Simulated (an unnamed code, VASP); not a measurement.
# Al14Ga6As7 (Al/GaAs(001) contact): VASP beside the unnamed code, part 2 of 3

Aim: how closely do two programs agree when they are given the same cell, functional and k mesh? Of the first pair: The structure shown is the start of the unnamed-code relaxation below; VASP solves that cell, so the two are compared at the walk's first step.

VASP 6.6.1 and the unnamed code.

So far: Starting point; the unnamed code: relaxation, PBE.

### Step 3. VASP: single point, PBE, start cell, pair 1

Level of this step: PBE; plane waves and PAW (Al, As, Ga_d) (VASP).

The same cell, functional, mesh and smearing now go to VASP, with its own data sets.

Lines of VASP's logs that name or quote its potential files are left out.

INCAR

```
SYSTEM = Al14Ga6As7
PREC = Accurate
ENCUT = 400
EDIFF = 1E-06
NELM = 120
ISMEAR = -1
SIGMA = 0.05
LREAL = .FALSE.
ALGO = Normal
GGA = PE
NBANDS = 96
LORBIT = 11
LWAVE = .FALSE.
LCHARG = .FALSE.
ISIF = 2
LASPH = .TRUE.
GGA_COMPAT = .FALSE.
KPAR = 4
```

POSCAR

```
Al14Ga6As7
1.0
    3.9972750000      0.0000000000      0.0000000000
    0.0000000000      3.9972750000      0.0000000000
    0.0000000000      0.0000000000     34.1744680000
Al As Ga
14 7 6
Direct
    0.9999998749      0.9999998749      1.0000000000
    0.4999998749      0.4999998749      1.0000000000
    0.4999998749      0.9999998749      0.0600617396
    0.9999998749      0.4999998749      0.0600617396
    0.9999998749      0.9999998749      0.1201234793
    0.4999998749      0.4999998749      0.1201234793
    0.4999998749      0.9999998749      0.1801852189
    0.9999998749      0.4999998749      0.1801852189
    0.9999998749      0.9999998749      0.2402469586
    0.4999998749      0.4999998749      0.2402469586
    0.4999998749      0.9999998749      0.3003086982
    0.9999998749      0.4999998749      0.3003086982
    0.9999998749      0.9999998749      0.3603704379
    0.4999998749      0.4999998749      0.3603704379
    0.9999998749      0.9999998749      0.4320613857
    0.4999998749      0.4999998749      0.5147693301
    0.9999998749      0.9999998749      0.5974772746
    0.4999998749      0.4999998749      0.6801852189
    0.9999998749      0.9999998749      0.7628931634
    0.4999998749      0.4999998749      0.8456011078
    0.9999998749      0.9999998749      0.9283090522
    0.4999998749      0.9999998749      0.4734153579
    0.9999998749      0.4999998749      0.5561233023
    0.4999998749      0.9999998749      0.6388312468
    0.9999998749      0.4999998749      0.7215391912
    0.4999998749      0.9999998749      0.8042471356
    0.9999998749      0.4999998749      0.8869550800
```

KPOINTS

```
Automatic mesh
0
Gamma
8 8 1
0 0 0
```

Potentials, in the order of the species: Al, As and Ga_d (PBE family, release 64).

Command:

```
$ mpirun -np 4 vasp_std
```

Numbers of over 12 decimals in the logs are rounded to 6 here.

The log of the run:

```text
[banner, memory and clock lines left out]
running    4 mpi-ranks, on    1 nodes
 distrk:  each k-point on    1 cores,    4 groups
 distr:  one band on    1 cores,    1 groups

 POSCAR found type information on POSCAR AlAsGa
 POSCAR found :  3 types and      27 ions
|                                                                             |
|               ----> ADVICE to this user running VASP <----                  |
|                                                                             |
|     You have a (more or less) 'large supercell' and for larger cells it     |
|     might be more efficient to use real-space projection operators.         |
|     Therefore, try LREAL= Auto in the INCAR file.                           |
|     Mind: For very accurate calculation, you might also keep the            |
|     reciprocal projection scheme (i.e. LREAL=.FALSE.).                      |
|                                                                             |

 LDA part: xc-table for (Slater+PW92), standard interpolation
 POSCAR, INCAR and KPOINTS ok, starting setup
 FFT: planning ... GRIDC
 FFT: planning ... GRID_SOFT
 FFT: planning ... GRID
 WAVECAR not read
 entering main loop
       N       E                     dE             d eps       ncg     rms          rms(c)
DAV:   1     0.113526338872E+04    0.11353E+04   -0.51581E+04  2880   0.151E+03
DAV:   2     0.869829587528E+02   -0.10483E+04   -0.10098E+04  3360   0.413E+02
DAV:   3    -0.889055384951E+02   -0.17589E+03   -0.16397E+03  3328   0.144E+02
DAV:   4    -0.106107451831E+03   -0.17202E+02   -0.16590E+02  3904   0.417E+01
DAV:   5    -0.106733937594E+03   -0.62649E+00   -0.62158E+00  3896   0.854E+00    0.888E+00
DAV:   6    -0.119481732578E+03   -0.12748E+02   -0.35797E+01  4192   0.310E+01    0.111E+01
DAV:   7    -0.104935190416E+03    0.14547E+02   -0.10780E+02  3960   0.228E+01    0.507E+00
DAV:   8    -0.104708763547E+03    0.22643E+00   -0.13807E+01  3472   0.104E+01    0.323E+00
DAV:   9    -0.104511576775E+03    0.19719E+00   -0.34912E+00  3480   0.501E+00    0.113E+00
DAV:  10    -0.104502700515E+03    0.88763E-02   -0.45966E-01  3456   0.238E+00    0.656E-01
DAV:  11    -0.104495630072E+03    0.70704E-02   -0.70974E-02  4120   0.145E+00    0.331E-01
DAV:  12    -0.104498635527E+03   -0.30055E-02   -0.37632E-02  3344   0.604E-01    0.243E-01
DAV:  13    -0.104498899524E+03   -0.26400E-03   -0.33673E-03  4160   0.236E-01    0.181E-01
DAV:  14    -0.104499234404E+03   -0.33488E-03   -0.15753E-03  3936   0.375E-01    0.412E-02
DAV:  15    -0.104499358876E+03   -0.12447E-03   -0.90852E-04  3464   0.102E-01    0.462E-02
DAV:  16    -0.104499363856E+03   -0.49796E-05   -0.71293E-05  4024   0.316E-02    0.530E-02
DAV:  17    -0.104499368500E+03   -0.46440E-05   -0.61892E-05  3600   0.709E-02    0.343E-02
DAV:  18    -0.104499376239E+03   -0.77392E-05   -0.53715E-05  3456   0.214E-02    0.260E-02
DAV:  19    -0.104499372046E+03    0.41929E-05   -0.55901E-06  3296   0.143E-02    0.219E-02
DAV:  20    -0.104499369754E+03    0.22917E-05   -0.50792E-06  2912   0.957E-03    0.159E-02
DAV:  21    -0.104499369289E+03    0.46540E-06   -0.21950E-06  2440   0.792E-03
   1 F= -.10449937E+03 E0= -.10447213E+03  d E =-.544795E-01
```

OUTCAR, selected parts (step 3):

```text
ion  position               nearest neighbor table
   1  1.000  1.000  0.000-  21 2.45   2 2.83   2 2.83   2 2.83   2 2.83   4 2.86   3 2.86   3 2.86
                             4 2.86
   2  0.500  0.500  0.000-   1 2.83   1 2.83   1 2.83   1 2.83   3 2.86   4 2.86   4 2.86   3 2.86

  LATTYP: Found a simple tetragonal cell.
 ALAT       =     3.9972750000
 C/A-ratio  =     8.5494413069

 Subroutine GETGRP returns: Found  8 space group operations
 (whereof  4 operations were pure point group operations)

The static configuration has the point symmetry C_2v.
 The point group associated with its full space group is D_2d.

 Found     15 irreducible k-points:

   k-points           NKPTS =     15   k-points in BZ     NKDIM =     15   number of bands    NBANDS=     96

   dimension x,y,z NGX =    28 NGY =   28 NGZ =  224
   dimension x,y,z NGXF=    56 NGYF=   56 NGZF=  448

   ENCUT  =  400.0 eV  29.40 Ry    5.42 a.u.   6.52  6.52 55.73*2*pi/ulx,y,z

   NELECT =     155.0000    total number of electrons

 k-points in reciprocal lattice and weights: Automatic mesh
   0.00000000  0.00000000  0.00000000       0.016
   0.12500000  0.00000000  0.00000000       0.062
   0.25000000  0.00000000  0.00000000       0.062
   0.37500000  0.00000000  0.00000000       0.062
   0.50000000  0.00000000  0.00000000       0.031
   0.12500000  0.12500000  0.00000000       0.062
   0.25000000  0.12500000  0.00000000       0.125
   0.37500000  0.12500000  0.00000000       0.125
   0.50000000  0.12500000  0.00000000       0.062
[...]
0.50000000  0.37500000  0.00000000       0.062
   0.50000000  0.50000000  0.00000000       0.016

 average (electrostatic) potential at core
       1 -75.2279       2 -75.2076       3 -75.1972       4 -75.2137       5 -75.1579
       6 -75.1493       7 -75.2193       8 -75.2193       9 -75.1579      10 -75.1493
      11 -75.2137      12 -75.1972      13 -75.2280      14 -75.2076      15 -48.9902
      16 -49.1092      17 -49.0767      18 -49.0744      19 -49.0767      20 -49.1092
      21 -48.9901      22 -65.0686      23 -65.1109      24 -65.1265      25 -65.1265
      26 -65.1108      27 -65.0686

 E-fermi :   5.4408

 k-point     1 :       0.0000    0.0000    0.0000
  band No.  band energies     occupation
    ...
     73       4.7360      2.00000
     74       5.0896      1.99822
     75       5.0896      1.99822
     76       5.1983      1.98448
     77       5.3090      1.86640
     78       5.6372      0.03866
     79       5.6674      0.02131
     80       5.6674      0.02130
     81       5.8583      0.00047
     82       6.2362      0.00000
    ...

 k-point     2 :       0.1250    0.0000    0.0000
  band No.  band energies     occupation
    ...
     72       4.7902      2.00000
     73       4.9410      1.99991
     74       5.0611      1.99899
     75       5.1209      1.99668
     76       5.4387      1.02160
     77       5.6215      0.05253
     78       5.7341      0.00566
     79       5.9129      0.00016
     80       6.3165      0.00000
     81       6.4641      0.00000
    ...

 k-point     3 :       0.2500    0.0000    0.0000
  band No.  band energies     occupation
    ...
     72       4.7312      2.00000
     73       4.7623      2.00000
     74       5.0399      1.99934
     75       5.1544      1.99351
     76       5.3456      1.74069
     77       5.5988      0.08148
     78       5.9249      0.00012
     79       6.0050      0.00003
     80       6.4688      0.00000
     81       6.8316      0.00000
    ...

  Total        5.2109392      5.2109392      2.8029355      0.0000000      0.0000000      0.0000000
  in kB       15.2896229     15.2896229      8.2242039      0.0000000      0.0000000      0.0000000
  external PRESSURE =      12.9344832 kB  Pullay stress =       0.0000000 kB

  energy-cutoff  :      400.00
  volume of cell :      546.05
      direct lattice vectors                 reciprocal lattice vectors
     3.997275000  0.000000000  0.000000000     0.250170429  0.000000000  0.000000000
     0.000000000  3.997275000  0.000000000     0.000000000  0.250170429  0.000000000
     0.000000000  0.000000000 34.174468000     0.000000000  0.000000000  0.029261611

 POSITION                                       TOTAL-FORCE (eV/Angst)
 -----------------------------------------------------------------------------------
      3.99727      3.99727      0.00000         0.000000      0.000000      0.003439
      1.99864      1.99864      0.00000         0.000000      0.000000     -0.032151
      1.99864      3.99727      2.05258         0.000000      0.000000     -0.102994
      3.99727      1.99864      2.05258         0.000000      0.000000     -0.037125
      3.99727      3.99727      4.10516         0.000000      0.000000     -0.078888
      1.99864      1.99864      4.10516         0.000000      0.000000     -0.019312
      1.99864      3.99727      6.15773         0.000000      0.000000     -0.009375
      3.99727      1.99864      6.15773         0.000000      0.000000      0.009375
      3.99727      3.99727      8.21031         0.000000      0.000000      0.078888
      1.99864      1.99864      8.21031         0.000000      0.000000      0.019312
      1.99864      3.99727     10.26289         0.000000      0.000000      0.037125
      3.99727      1.99864     10.26289         0.000000      0.000000      0.102994
      3.99727      3.99727     12.31547         0.000000      0.000000     -0.003439
      1.99864      1.99864     12.31547         0.000000      0.000000      0.032151
      3.99727      3.99727     14.76547         0.000000      0.000000     -0.333336
      1.99864      1.99864     17.59197         0.000000      0.000000      0.093399
      3.99727      3.99727     20.41847         0.000000      0.000000      0.011426
      1.99864      1.99864     23.24497         0.000000      0.000000      0.000000
      3.99727      3.99727     26.07147         0.000000      0.000000     -0.011426
      1.99864      1.99864     28.89797         0.000000      0.000000     -0.093399
      3.99727      3.99727     31.72447         0.000000      0.000000      0.333336
      1.99864      3.99727     16.17872         0.000000      0.000000     -0.397547
      3.99727      1.99864     19.00522         0.000000      0.000000      0.016549
      1.99864      3.99727     21.83172         0.000000      0.000000      0.000575
      3.99727      1.99864     24.65822         0.000000      0.000000     -0.000575
      1.99864      3.99727     27.48472         0.000000      0.000000     -0.016549
      3.99727      1.99864     30.31122         0.000000      0.000000      0.397547
 -----------------------------------------------------------------------------------
    total drift:                                0.001448      0.001448     -0.001924

  FREE ENERGIE OF THE ION-ELECTRON SYSTEM (eV)
  ---------------------------------------------------
  free  energy   TOTEN  =      -104.4993692891 eV

  energy  without entropy=     -104.4448897458  energy(sigma->0) =     -104.47212952

 total charge
# of ion       s       p       d       tot
------------------------------------------
    1        0.419   0.345   0.000   0.764
    2        0.480   0.290   0.000   0.769
    3        0.425   0.341   0.000   0.766
    4        0.428   0.337   0.000   0.765
    5        0.425   0.346   0.000   0.771
    6        0.439   0.333   0.000   0.772
    7        0.428   0.341   0.000   0.769
    8        0.428   0.341   0.000   0.769
    9        0.425   0.346   0.000   0.771
   10        0.439   0.333   0.000   0.772
   11        0.428   0.337   0.000   0.765
   12        0.425   0.341   0.000   0.766
   13        0.419   0.345   0.000   0.764
   14        0.480   0.290   0.000   0.769
   15        1.238   1.500   0.025   2.762
   16        1.216   1.584   0.032   2.833
   17        1.211   1.596   0.032   2.839
   18        1.210   1.598   0.031   2.839
   19        1.211   1.596   0.032   2.839
   20        1.216   1.584   0.032   2.833
   21        1.238   1.500   0.025   2.762
   22        0.890   0.785   9.994  11.669
   23        0.885   0.803   9.994  11.682
   24        0.884   0.802   9.994  11.680
   25        0.884   0.802   9.994  11.680
   26        0.885   0.803   9.994  11.682
   27        0.890   0.785   9.994  11.669
--------------------------------------------------
tot         19.945  20.403  60.172 100.521

[... 3 further parts left out ...]
```

This run has no spin polarisation. Its electron count is odd, so without a moment it is a metal by construction.

### Step 4. Comparison

Known differences besides the potentials themselves: the data sets hold 225 valence electrons in the unnamed code (on its default PAW (the set named soft_2) files) and 155 in VASP; the cutoff is 420 eV in the unnamed code and 400 eV in VASP. Total energies have different zeros and are not compared.

Forces on 9 of the 27 atoms, those with the largest forces and the largest differences (eV/Å; atoms numbered as in POSCAR):

| atom | unnamed code x, y, z | VASP x, y, z |
| --- | --- | --- |
| Al1 | 0.000, 0.000, -0.009 | 0.000, 0.000, 0.003 |
| Al3 | 0.000, 0.000, -0.103 | 0.000, 0.000, -0.103 |
| Al12 | 0.000, 0.000, 0.103 | 0.000, 0.000, 0.103 |
| Al13 | 0.000, 0.000, 0.009 | 0.000, 0.000, -0.003 |
| As15 | 0.000, 0.000, -0.328 | 0.000, 0.000, -0.333 |
| As20 | 0.000, 0.000, -0.093 | 0.000, 0.000, -0.093 |
| As21 | 0.000, 0.000, 0.328 | 0.000, 0.000, 0.333 |
| Ga22 | 0.000, 0.000, -0.395 | 0.000, 0.000, -0.398 |
| Ga27 | 0.000, 0.000, 0.395 | 0.000, 0.000, 0.398 |

The forces differ by 2.2 meV/Å r.m.s., which is 2.6 % of the r.m.s. force of 0.086 eV/Å (both taken over all components).

### Step 5. The unnamed code: relaxation, PBE

This run makes the geometry at which the two programs are then compared. The cell compared in this pair holds 549.07 Å³, against 546.05 Å³ for the pair before.

The structure compared here is the end of the unnamed-code relaxation.

This is the run of step 2 again, met here at its other cell.

### Step 6. VASP: single point, PBE, cell relaxed in part, pair 2

The same cell, functional, mesh and smearing now go to VASP, with its own data sets.

Edit INCAR of step 3 so:

```diff
@@ -2,3 +2,3 @@
 PREC = Accurate
-ENCUT = 400
+ENCUT = 500
 EDIFF = 1E-06
```

POSCAR

```
Al14Ga6As7
1.0
    3.9972746340      0.0000000000      0.0000000000
    0.0000000000      3.9972746340      0.0000000000
    0.0000000000      0.0000000000     34.3634995809
Al As Ga
14 7 6
Direct
    0.0000000000      0.0000000000      0.0044584138
    0.5000000000      0.5000000000      0.9986381898
    0.5000000000      0.0000000000      0.0603652302
    0.0000000000      0.5000000000      0.0608859460
    0.0000000000      0.0000000000      0.1201131379
    0.5000000000      0.5000000000      0.1201650856
    0.5000000000      0.0000000000      0.1800660918
    0.0000000000      0.5000000000      0.1803043531
    0.0000000000      0.0000000000      0.2402573069
    0.5000000000      0.5000000000      0.2402053592
    0.5000000000      0.0000000000      0.2994844988
    0.0000000000      0.5000000000      0.3000052146
    0.0000000000      0.0000000000      0.3559120310
    0.5000000000      0.5000000000      0.3617322550
    0.0000000000      0.0000000000      0.4259154370
    0.5000000000      0.5000000000      0.5105954954
    0.0000000000      0.0000000000      0.5954377332
    0.5000000000      0.5000000000      0.6801852224
    0.0000000000      0.0000000000      0.7649327116
    0.5000000000      0.5000000000      0.8497749494
    0.0000000000      0.0000000000      0.9344550078
    0.5000000000      0.0000000000      0.4675367520
    0.0000000000      0.5000000000      0.5530208960
    0.5000000000      0.0000000000      0.6378135459
    0.0000000000      0.5000000000      0.7225568989
    0.5000000000      0.0000000000      0.8073495488
    0.0000000000      0.5000000000      0.8928336928
```

KPOINTS is that of step 3.

Command:

```
$ mpirun -np 4 vasp_std
```

The log of the run:

```text
[banner, memory and clock lines left out]
running    4 mpi-ranks, on    1 nodes
[...]
[... a notice as in an earlier step ...]

 LDA part: xc-table for (Slater+PW92), standard interpolation
 POSCAR, INCAR and KPOINTS ok, starting setup
[...]
entering main loop
       N       E                     dE             d eps       ncg     rms          rms(c)
DAV:   1     0.128314642764E+04    0.12831E+04   -0.58246E+04  2904   0.175E+03
DAV:   2     0.128175812462E+03   -0.11550E+04   -0.11154E+04  3240   0.483E+02
DAV:   3    -0.849191128673E+02   -0.21309E+03   -0.19877E+03  3424   0.162E+02
DAV:   4    -0.105975295077E+03   -0.21056E+02   -0.20191E+02  3744   0.464E+01
[...]
DAV:  17    -0.104660014427E+03   -0.78993E-05   -0.35775E-05  3296   0.984E-02    0.139E-02
DAV:  18    -0.104660012426E+03    0.20004E-05   -0.14869E-05  4040   0.344E-02    0.528E-03
DAV:  19    -0.104660012847E+03   -0.42099E-06   -0.59301E-06  3056   0.165E-02
   1 F= -.10466001E+03 E0= -.10463618E+03  d E =-.476754E-01
```

Hardware: 4 MPI ranks of AMD EPYC 7R43 (Zen 3), shared host.

From OUTCAR (step 6):

```text
  Total        3.5514246      3.5514246      0.2920516      0.0000000      0.0000000      0.0000000
  in kB       10.3630555     10.3630555      0.8522063      0.0000000      0.0000000      0.0000000
  external PRESSURE =       7.1927724 kB  Pullay stress =       0.0000000 kB

 POSITION                                       TOTAL-FORCE (eV/Angst)
 -----------------------------------------------------------------------------------
      0.00000      0.00000      0.15321         0.000000      0.000000      0.016956
      1.99864      1.99864     34.31670         0.000000      0.000000      0.002935
      1.99864      0.00000      2.07436         0.000000      0.000000     -0.002304
      0.00000      1.99864      2.09225         0.000000      0.000000     -0.000253
      0.00000      0.00000      4.12751         0.000000      0.000000     -0.000340
      1.99864      1.99864      4.12929         0.000000      0.000000      0.002030
      1.99864      0.00000      6.18770         0.000000      0.000000     -0.000940
      0.00000      1.99864      6.19589         0.000000      0.000000      0.000940
      0.00000      0.00000      8.25608         0.000000      0.000000      0.000340
      1.99864      1.99864      8.25430         0.000000      0.000000     -0.002030
      1.99864      0.00000     10.29134         0.000000      0.000000      0.000253
      0.00000      1.99864     10.30923         0.000000      0.000000      0.002304
      0.00000      0.00000     12.23038         0.000000      0.000000     -0.016956
      1.99864      1.99864     12.43039         0.000000      0.000000     -0.002935
[...]
-----------------------------------------------------------------------------------
    total drift:                                0.000000      0.000000     -0.000165

  FREE ENERGIE OF THE ION-ELECTRON SYSTEM (eV)
  ---------------------------------------------------
  free  energy   TOTEN  =      -104.6600128474 eV

  energy  without entropy=     -104.6123374255  energy(sigma->0) =     -104.63617514

[... 1 part as in an earlier step ...]

[... 2 further parts left out ...]
[key lines of the parts left out:]
E-fermi :   5.3838
```

The run ends at a pressure of 0.72 GPa, with forces up to 0.017 eV/Å.

### Step 7. Differences

What differs besides the data sets and the points named for the pairs above, as far as they apply: the data sets hold 225 valence electrons in the unnamed code (on its default PAW (the set named soft_2) files) and 155 in VASP; the cutoff is 420 eV in the unnamed code and 500 eV in VASP. Total energies have different zeros and are not compared.

Compared:

| quantity | unnamed code | VASP | difference |
| --- | --- | --- | --- |
| pressure (GPa) | 0.65 | 0.72 | -0.07 |

The largest component of a force difference here is 15 meV/Å.

(Part 2 of 3 ends here.)

[Lines on the potential files, build, host, timing and source positions are cut from VASP's logs without a mark.]

[Logs are printed without paths, hosts, clocks, repeated set-up lines and the standing remarks that a program may print on its own settings, such as how far it seeks lower states.]

[Hosts, paths, dates, database ids (printed as entryN), source tags and the programs' standing remarks are cut or masked in the printed files.]

[VASP runs that did not converge can be left out without a line of their own.]
